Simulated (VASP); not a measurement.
Computed with PBEsol GGA, VASP's PBE PAW potentials (set 64) (plane waves; VASP 6.6.1).

Gaps are without spin-orbit coupling.

The volume per atom is 16.70 Å³/atom, the band gap (over mesh and band path) is 0.14 eV and the smallest direct gap (over mesh and band path) is 1.09 eV.

Question: Which relaxed crystal gives these values?
(A) CaAlSiH, P3m1 (156)
(B) MgO, Fm-3m (225)
(C) MgO, P6_3mc (186)
(D) HgI2, Cmc2_1 (36)

Answer: A, CaAlSiH, P3m1 (156)
